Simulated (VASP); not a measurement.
# Zn8Sb7 (a cell with a defect) in VASP: notebook

The runs below take Zn8Sb7 (a cell with a defect) through single point, with PBE.

Everything below comes from runs of VASP 6.6.1. Logs are shortened: lines on timing, memory, paths and dates and some standing lists are left out, and cuts for length are marked.

## Step 1: Starting point

The cell holds a defect, 15 atoms: a = 6.482 Å, b = 7.868 Å, c = 8.227 Å, α = 89.68°, β = 90.44°, γ = 91.31°.

The cell was built by a generator and needn't be a form met in nature.

## Step 2: Single point, PBE

Input file INCAR:

```
PREC = Accurate ; ENCUT = 520
EDIFF = 1E-7 ; ISMEAR = 0
SIGMA = 0.1 ; LREAL = Auto
LASPH = True ; NELM = 100
ALGO = Fast ; ISIF = 2
LWAVE = False ; LCHARG = False
GGA = PE ; NBANDS = 78
```

Input file KPOINTS:

```
Automatic mesh
0
Gamma
  3 2 2
```

Input file POSCAR:

```
Zn8Sb7
1.0
    6.4812120000     -0.0729490000     -0.0244760000
   -0.0908170000      7.8675700000      0.0219060000
   -0.0319440000      0.0229640000      8.2268630000
Zn Sb
8 7
Direct
    0.4721791184      0.1045532263      0.8671036230
    0.0497052647      0.8898793593      0.3479271368
    0.9594215187      0.3918645035      0.1454201458
    0.5628423290      0.6055732328      0.6394350364
    0.5391496466      0.8924570897      0.1422139960
    0.9649727316      0.1254375539      0.6415284705
    0.0336612763      0.6058641312      0.8571282679
    0.4404140546      0.3679815196      0.3943738423
    0.3782155785      0.9050761009      0.6078152277
    0.6381681430      0.4096211834      0.8973347000
    0.8386215416      0.5884310700      0.4012789480
    0.8605215740      0.9127488692      0.8859766413
    0.6476081124      0.1070361423      0.3825997981
    0.3611061720      0.5665916443      0.1000658061
    0.1557220542      0.4071650297      0.6060962843
```

Potentials or basis: VASP PAW PBE potentials, release 64 (Zn, Sb).

Started as:

```bash
$ cat potpaw_PBE.64/Zn/POTCAR potpaw_PBE.64/Sb/POTCAR > POTCAR
$ mpirun -np 1 vasp_std > vasp.out
```

OUTCAR:

```text
PREC = Accurate
   ENCUT = 520
   EDIFF = 1E-7
   ISMEAR = 0
   LREAL = Auto
   LASPH = True
   NELM = 100
   ISIF = 2
   GGA = PE

 ion  position               nearest neighbor table
   1  0.472  0.105  0.867-  10 2.62   9 2.71   5 2.84  12 2.97
   2  0.050  0.890  0.348-  11 2.75   9 3.01  13 3.16
   3  0.959  0.392  0.145-  11 2.75  10 2.91   7 2.94  14 2.94
   4  0.563  0.606  0.639-  10 2.66  11 2.67   9 2.68   8 2.85  15 3.05
   5  0.539  0.892  0.142-  13 2.69  14 2.81   1 2.84  12 2.98
   6  0.965  0.125  0.642-  15 2.53  12 2.69  13 2.95   9 3.24
   7  0.034  0.606  0.857-  12 2.70  15 2.73  14 2.92   3 2.94  10 2.98
   8  0.440  0.368  0.394-  13 2.48  15 2.57   4 2.85  14 2.92  11 3.08
   9  0.378  0.905  0.608-   4 2.68   1 2.71  13 2.98   2 3.01   6 3.24
  10  0.638  0.410  0.897-   1 2.62   4 2.66  14 2.78   3 2.91   7 2.98
  11  0.839  0.588  0.401-   4 2.67   2 2.75   3 2.75  15 3.03   8 3.08
  12  0.861  0.913  0.886-   6 2.69   7 2.70   1 2.97   5 2.98
  13  0.648  0.107  0.383-   8 2.48   5 2.69   6 2.95   9 2.98   2 3.16
  14  0.361  0.567  0.100-  10 2.78   5 2.81   8 2.92   7 2.92   3 2.94
  15  0.156  0.407  0.606-   6 2.53   8 2.57   7 2.73  11 3.03   4 3.05

  LATTYP: Found a triclinic cell.
 ALAT       =     6.4816687373
 B/A-ratio  =     1.2139041589
 C/A-ratio  =     1.2692652773
 COS(alpha) =     0.0056200453
 COS(beta)  =     0.0076901316
 COS(gamma) =     0.0228059648

  Lattice vectors:

 A1 = (   6.4812120000,  -0.0729490000,  -0.0244760000)
 A2 = (   0.0908170000,  -7.8675700000,  -0.0219060000)
 A3 = (   0.0319440000,  -0.0229640000,  -8.2268630000)

Analysis of symmetry for initial positions (statically):
=====================================================================
 Subroutine PRICEL returns:
 Original cell was already a primitive cell.

 Routine SETGRP: Setting up the symmetry group for a
 triclinic supercell.

 Subroutine GETGRP returns: Found  1 space group operations
 (whereof  1 operations were pure point group operations)
 out of a pool of  2 trial point group operations.

The static configuration has the point symmetry C_1 .

Analysis of symmetry for dynamics (positions and initial velocities):
=====================================================================
 Subroutine PRICEL returns:
 Original cell was already a primitive cell.

 Routine SETGRP: Setting up the symmetry group for a
 triclinic supercell.

 Subroutine GETGRP returns: Found  1 space group operations
 (whereof  1 operations were pure point group operations)
 out of a pool of  2 trial point group operations.

The dynamic configuration has the point symmetry C_1 .

 Subroutine INISYM returns: Found  1 space group operations
 (whereof  1 operations are pure point group operations),
 and found     1 'primitive' translations

----------------------------------------------------------------------------------------

                                     Primitive cell

  volume of cell :     419.4354

  direct lattice vectors                    reciprocal lattice vectors
     6.481212000 -0.072949000 -0.024476000     0.154314404  0.001779629  0.000594218
    -0.090817000  7.867570000  0.021906000     0.001429492  0.127121522 -0.000349289
    -0.031944000  0.022964000  8.226863000     0.000455299 -0.000333197  0.121555713

  length of vectors
     6.481668737  7.868124637  8.226957067     0.154325809  0.127130039  0.121557022

  position of ions in fractional coordinates (direct lattice)
     0.472179118  0.104553226  0.867103623
     0.049705265  0.889879359  0.347927137
     0.959421519  0.391864504  0.145420146
     0.562842329  0.605573233  0.639435036
     0.539149647  0.892457090  0.142213996
     0.964972732  0.125437554  0.641528470
     0.033661276  0.605864131  0.857128268
     0.440414055  0.367981520  0.394373842
     0.378215578  0.905076101  0.607815228
     0.638168143  0.409621183  0.897334700
     0.838621542  0.588431070  0.401278948
     0.860521574  0.912748869  0.885976641
     0.647608112  0.107036142  0.382599798
[... 32 lines left out ...]
     0.051438135  0.000593210  0.000198073     0.333333333  0.000000000  0.000000000
     0.000714746  0.063560761 -0.000174645     0.000000000  0.500000000  0.000000000
     0.000227650 -0.000166598  0.060777856    -0.000000000  0.000000000  0.500000000

  Length of vectors
     0.051441936  0.063565020  0.060778511

  Shift w.r.t. Gamma in fractional coordinates (k-lattice)
     0.000000000  0.000000000  0.000000000

 Subroutine IBZKPT returns following result:
 ===========================================

 Found      8 irreducible k-points:

 Following reciprocal coordinates:
            Coordinates               Weight
  0.000000  0.000000  0.000000      1.000000
  0.333333 -0.000000  0.000000      2.000000
  0.000000  0.500000 -0.000000      1.000000
  0.333333  0.500000 -0.000000      2.000000
 -0.000000  0.000000  0.500000      1.000000
  0.333333  0.000000  0.500000      2.000000
  0.000000  0.500000  0.500000      1.000000
  0.333333  0.500000  0.500000      2.000000
   k-points           NKPTS =      8   k-points in BZ     NKDIM =      8   number of bands    NBANDS=     78
   number of dos      NEDOS =    301   number of ions     NIONS =     15
   total plane-waves  NPLWV = 184320
   dimension x,y,z NGX =    48 NGY =   60 NGZ =   64
   dimension x,y,z NGXF=    96 NGYF=  120 NGZF=  128
   ions per type =               8   7
   NGX,Y,Z   is equivalent  to a cutoff of  12.31, 12.68, 12.93 a.u.
   NGXF,Y,Z  is equivalent  to a cutoff of  24.62, 25.35, 25.87 a.u.
 SYSTEM =  unknown system
   PREC   = accura    normal or accurate (medium, high low for compatibility)
   ISTART =      0    job   : 0-new  1-cont  2-samecut
   ICHARG =      2    charge: 1-file 2-atom 10-const
   ISPIN  =      1    spin polarized calculation?
   LNONCOLLINEAR =      F non collinear calculations
   LSORBIT =      F    spin-orbit coupling
   LASPH  =      T    aspherical Exc in radial PAW
   ENCUT  =  520.0 eV  38.22 Ry    6.18 a.u.  12.05 14.63 15.30*2*pi/ulx,y,z
   NELM   =    100;   NELMIN=  2; NELMDL= -5     # of ELM steps
   EDIFF  = 0.1E-06   stopping-criterion for ELM
   LREAL  =      T    real-space projection
   EDIFFG = 0.1E-05   stopping-criterion for IOM
   NSW    =      0    number of steps for IOM
   IBRION =     -1    ionic relax: 0-MD 1-quasi-New 2-CG
   NFREE  =      0    steps in history (QN), initial steepest desc. (CG)
   ISIF   =      2    stress and relaxation
   ISYM   =      2    0-nonsym 1-usesym 2-fastsym
   POTIM  = 0.5000    time-step for ionic-motion
   TEBEG  =    0.0;   TEEND  =   0.0 temperature during run
   PSTRESS=    0.0 pullay stress
   NELECT =     131.0000    total number of electrons
   NUPDOWN=      -1.0000    fix difference up-down
   EMIN   =  10.00;   EMAX   =-10.00  energy-range for DOS
   EFERMI =   0.00;   METHOD = LEGACY
   ISMEAR =     0;   SIGMA  =   0.10  broadening in eV -4-tet -1-fermi 0-gaus
   EFERMI_NEDOS =   21; number of points for ismear=-14 and -15
   IALGO  =     68    algorithm
   IMIX   =      4    mixing-type and parameters
     AMIX     =   0.40;   BMIX     =  1.00
     AMIX_MAG =   1.60;   BMIX_MAG =  1.00
  volume/ion in A,a.u.               =      27.96       188.70
  Fermi-wavevector in a.u.,A,eV,Ry     =   1.110734  2.098984 16.785930  1.233731
  Thomas-Fermi vector in A             =   2.247289
   LORBIT       =      0    0 simple, 1 ext, 2 COOP (PROOUT), +10 PAW based schemes
   GGA     = PE    functional components
   LHFCALC =     F    Hartree Fock is set to
   AEXX    =    0.0000 exact exchange contribution
   IVDW    =     0    specifies the selected vdW correction
   LEPSILON=     F    determine dielectric tensor
   LRPA    =     F    only Hartree local field effects (RPA)
 non-spin polarized calculation
 RMM-DIIS sequential band-by-band and
 Gauss-broadening in eV      SIGMA  =   0.10
  energy-cutoff  :      520.00
  volume of cell :      419.44
 maximum number of plane-waves:     11316
   NGX = 25   NGY = 29   NGZ = 31

 number of electron     131.0000012 magnetization

 Free energy of the ion-electron system (eV)
  ---------------------------------------------------
  ext. energy  EPLUGINS =         0.00000000
  ---------------------------------------------------
  free energy    TOTEN  =       -35.23217380 eV

  energy without entropy =      -35.21238164  energy(sigma->0) =      -35.22227772

 E-fermi :   3.5859     XC(G=0):  -9.1200

 val. band max:        3.5286781391   @ k =   0.3333   0.0000   0.5000
 cond. band min:       3.6405248130   @ k =   0.0000   0.5000   0.5000
 fundamental gap:      0.1118466739
 Fermi energy:         3.5858906309

 k-point     1 :       0.0000    0.0000    0.0000
  band No.  band energies     occupation
      1      -7.5477      2.00000
      2      -6.6860      2.00000
      3      -6.3488      2.00000
      4      -5.7729      2.00000
      5      -5.4871      2.00000
      6      -5.2279      2.00000
[... 629 lines left out ...]
     76       6.3654      0.00000
     77       6.7350      0.00000
 [bands above 77 left out]

------------------------ aborting loop because EDIFF is reached ----------------------------------------

  FORCE on cell =-STRESS in cart. coord.  units (eV):
  Direction    XX          YY          ZZ          XY          YZ          ZX
  --------------------------------------------------------------------------------------
  -------------------------------------------------------------------------------------
  Total       -4.0083973     -1.7191452     -4.8723630     -0.3613447      2.3281258     -2.2107341
  in kB      -15.3114494     -6.5668651    -18.6116629     -1.3802803      8.8930756     -8.4446576
  external PRESSURE =     -13.4966591 kB  Pullay stress =       0.0000000 kB

 VOLUME and BASIS-vectors are now :
 -----------------------------------------------------------------------------
  energy-cutoff  :      520.00
  volume of cell :      419.44
      direct lattice vectors                 reciprocal lattice vectors
     6.481212000 -0.072949000 -0.024476000     0.154314404  0.001779629  0.000594218
    -0.090817000  7.867570000  0.021906000     0.001429492  0.127121522 -0.000349289
    -0.031944000  0.022964000  8.226863000     0.000455299 -0.000333197  0.121555713

 POSITION                                       TOTAL-FORCE (eV/Angst)
 -----------------------------------------------------------------------------------
      3.02310      0.80805      7.12428         0.074323     -0.434148     -0.107144
      0.23022      7.00555      2.88063         0.119922      0.183915      0.188600
      6.17798      3.01637      1.18145        -0.180871      0.224194     -0.082703
      3.57248      4.73802      5.26003        -0.092308      0.197818      0.049235
      3.40875      6.98540      1.17633        -0.031524     -0.113894     -0.302518
      6.22231      0.93123      5.25690        -0.295632     -0.874180     -0.087165
      0.13576      4.78391      7.06392         0.194596      0.059936      0.058064
      2.80840      2.87205      3.24174        -0.159896      1.028602     -0.727387
      2.34968      7.10712      5.01098        -0.293746      0.249225     -0.294425
      4.07024      3.19678      7.37560         0.455876     -0.200296     -0.001594
      5.36903      4.57756      3.29363         0.474995     -0.427614     -0.180854
      5.46603      7.13869      7.28774         0.265521      0.041134      0.485073
      4.17534      0.80366      3.13409         0.648687     -1.230025      0.149453
      2.28575      4.43365      0.82680        -0.521860      0.277454      0.656411
      0.95293      3.20596      4.99138        -0.658083      1.017880      0.196955
 -----------------------------------------------------------------------------------
    total drift:                               -0.008800      0.009900      0.003636

  FREE ENERGIE OF THE ION-ELECTRON SYSTEM (eV)
  ---------------------------------------------------
  free  energy   TOTEN  =       -35.2321737961 eV

  energy  without entropy=      -35.2123816379  energy(sigma->0) =      -35.22227772
```

It took 3 min on 1 thread of Intel Xeon 6975P-C (Granite Rapids), shared host; peak memory 0.52 GiB.

Results:

- Free energy: -35.2322 eV
- Pressure: -1.3 GPa
- Largest force: 1.399 eV/Å
- Band gap on the k mesh: none (metal or under the smearing width)

Forces in eV/Å, atoms in the order of the input:
```
Zn   0.074 -0.434 -0.107
Zn   0.120  0.184  0.189
Zn  -0.181  0.224 -0.083
Zn  -0.092  0.198  0.049
Zn  -0.032 -0.114 -0.303
Zn  -0.296 -0.874 -0.087
Zn   0.195  0.060  0.058
Zn  -0.160  1.029 -0.727
Sb  -0.294  0.249 -0.294
Sb   0.456 -0.200 -0.002
Sb   0.475 -0.428 -0.181
Sb   0.266  0.041  0.485
Sb   0.649 -1.230  0.149
Sb  -0.522  0.277  0.656
Sb  -0.658  1.018  0.197
```

Caveat: the k mesh is coarse (spacing up to 0.40 Å⁻¹), so the values aren't converged. The run has no spin-orbit coupling, so splittings on Sb are missing.

## Step 3: Single point, PBE

Input file INCAR:

```
SYSTEM = Zn8Sb7
ALGO = Fast
EDIFF = 1E-6
ENCUT = 520
GGA = PE
ISIF = 2
ISMEAR = 0
LASPH = .True.
LCHARG = .False.
LREAL = Auto
LWAVE = .False.
NBANDS = 78
NELM = 100
PREC = Accurate
SIGMA = 0.1
```

Input file KPOINTS:

```
k-points
0
Gamma
  3 2 2
  0 0 0
```

Input file POSCAR:

```
Zn8Sb7
1.0
    6.4812120000     -0.0729490000     -0.0244760000
   -0.0908170000      7.8675700000      0.0219060000
   -0.0319440000      0.0229640000      8.2268630000
Zn Sb
8 7
Direct
    0.4747664417      0.1070996267      0.8628691470
    0.0499958233      0.9008997460      0.3431166397
    0.9576825968      0.3985239696      0.1472635649
    0.5662000680      0.6021518687      0.6391199871
    0.5407372916      0.8905746016      0.1391406614
    0.9702701026      0.1162170475      0.6474689660
    0.0487111133      0.6062640527      0.8560596467
    0.4278797368      0.3766925716      0.3945402952
    0.3835218786      0.9028396594      0.6081396367
    0.6436934135      0.4084298805      0.9001095527
    0.8419257598      0.5800974258      0.4023487884
    0.8702027791      0.9152869230      0.8871488206
    0.6406385029      0.1033754310      0.3803126083
    0.3531180548      0.5656727393      0.1048482624
    0.1548841833      0.4173812591      0.6099709928
```

Potentials or basis: VASP PAW PBE potentials, release 64 (Zn, Sb).

Started as:

```bash
$ cat potpaw_PBE.64/Zn/POTCAR potpaw_PBE.64/Sb/POTCAR > POTCAR
$ mpirun -np 1 vasp_std > vasp.out
```

Run time: 2.5 min. Hardware: 1 thread of Intel Xeon 6975P-C (Granite Rapids), shared host; peak memory 0.51 GiB.

Results (log left out):

```yaml
Free_energy: -35.4157 eV
Pressure: -1.4 GPa
Largest_force: 0.983 eV/Å
Band_gap_on_the_k_mesh: none (metal or under the smearing width)
```

Forces in eV/Å, atoms in the order of the input:
```
Zn   0.085 -0.473 -0.098
Zn   0.005 -0.016  0.176
Zn  -0.193  0.085 -0.247
Zn  -0.076  0.185  0.117
Zn  -0.069 -0.121 -0.334
Zn   0.037 -0.133 -0.462
Zn  -0.057  0.377  0.303
Zn   0.399  0.365 -0.822
Sb  -0.348  0.249 -0.225
Sb   0.189  0.009  0.188
Sb   0.422  0.091 -0.128
Sb   0.129 -0.325  0.811
Sb   0.434 -0.570  0.238
Sb  -0.060  0.204  0.313
Sb  -0.895  0.072  0.168
```

Stress tensor (GPa, compression positive):
```
-1.81 -0.05 -0.90
-0.05 -1.25  0.79
-0.90  0.79 -1.21
```

Levels at points of the mesh, in eV from the Fermi level:
```
           k point  band 62  band 63  band 64  band 65  band 66  band 67  band 68  band 69
(0.00, 0.00, 0.00)    -1.33    -1.20    -0.89    -0.77    -0.17     0.31     0.56     1.01
(0.00, 0.50, 0.00)    -1.59    -1.24    -0.93    -0.79    -0.29     0.13     0.38     0.92
(0.00, 0.00, 0.50)    -1.70    -1.50    -0.97    -0.62     0.15     0.25     0.56     0.75
(0.00, 0.50, 0.50)    -1.27    -1.14    -0.96    -0.82     0.06     0.48     0.53     0.69
```

Caveat: the k mesh is coarse (spacing up to 0.40 Å⁻¹), so the values aren't converged.

## Step 4: Single point, PBE

Input file INCAR:

```
SYSTEM = Zn8Sb7
PREC = Accurate
ENCUT = 520
EDIFF = 1E-6
ISMEAR = 0
SIGMA = 0.1
LREAL = Auto
LASPH = .True.
NELM = 100
ALGO = Fast
ISIF = 2
LWAVE = .False.
LCHARG = .True.
GGA = PE
LELF = .True.
LVHAR = .True.
NBANDS = 78
```

Input file KPOINTS:

```
regular mesh
0
Gamma
  3 2 2
  0 0 0
```

Input file POSCAR:

```
Zn8Sb7
1.0
    6.4812120000     -0.0729490000     -0.0244760000
   -0.0908170000      7.8675700000      0.0219060000
   -0.0319440000      0.0229640000      8.2268630000
Zn Sb
8 7
Direct
    0.4825806160      0.1076592944      0.8601610673
    0.0525119094      0.9099120580      0.3419213068
    0.9581694580      0.4035625271      0.1481045345
    0.5691608981      0.6016818420      0.6405116190
    0.5394450379      0.8851756902      0.1299978860
    0.9767910360      0.1081835360      0.6481617682
    0.0641061870      0.6067338214      0.8565002179
    0.4202617353      0.3847001264      0.3891525950
    0.3860826358      0.9016155535      0.6070746490
    0.6462340472      0.4065883712      0.9065779386
    0.8477741431      0.5754737788      0.4032415261
    0.8745128402      0.9171051739      0.8919475711
    0.6374111885      0.0982928417      0.3783616031
    0.3495654375      0.5660309891      0.1087362812
    0.1492170195      0.4257542248      0.6141815737
```

Started as:

```bash
$ cat potpaw_PBE.64/Zn/POTCAR potpaw_PBE.64/Sb/POTCAR > POTCAR
$ mpirun -np 1 vasp_std > vasp.out
```

It took 2.7 min on 1 thread of Intel Xeon 6975P-C (Granite Rapids), shared host; peak memory 0.51 GiB.

The run converged. Its results:

```yaml
Free_energy: -35.4738 eV
Pressure: -1.4 GPa
Largest_force: 1.057 eV/Å
Band_gap_on_the_k_mesh: none (metal or under the smearing width)
```

Forces on the atoms (eV/Å):
```
Zn   0.034 -0.540 -0.138
Zn  -0.064 -0.103  0.145
Zn  -0.222 -0.041 -0.365
Zn  -0.017  0.066  0.157
Zn   0.003  0.068 -0.141
Zn   0.144  0.166 -0.571
Zn  -0.355  0.766  0.637
Zn   0.547 -0.062 -0.446
Sb  -0.378  0.302 -0.103
Sb   0.120  0.204  0.077
Sb   0.150  0.460 -0.054
Sb   0.177 -0.534  0.860
Sb   0.224 -0.209  0.119
Sb   0.101  0.182  0.089
Sb  -0.463 -0.724 -0.264
```

Stress tensor (GPa, compression positive):
```
-1.90  0.04 -0.77
 0.04 -1.47  0.71
-0.77  0.71 -0.76
```

Levels at points of the mesh, in eV from the Fermi level:
```
           k point  band 62  band 63  band 64  band 65  band 66  band 67  band 68  band 69
(0.00, 0.00, 0.00)    -1.35    -1.26    -0.86    -0.74    -0.24     0.37     0.56     1.00
(0.00, 0.50, 0.00)    -1.62    -1.29    -0.98    -0.82    -0.29     0.14     0.41     0.96
(0.00, 0.00, 0.50)    -1.73    -1.56    -0.99    -0.51     0.13     0.24     0.55     0.78
(0.00, 0.50, 0.50)    -1.26    -1.14    -0.98    -0.85     0.09     0.50     0.51     0.70
```

Caveat: the k mesh is coarse (spacing up to 0.40 Å⁻¹), so the values aren't converged. The run has no spin-orbit coupling, so splittings on Sb are missing.
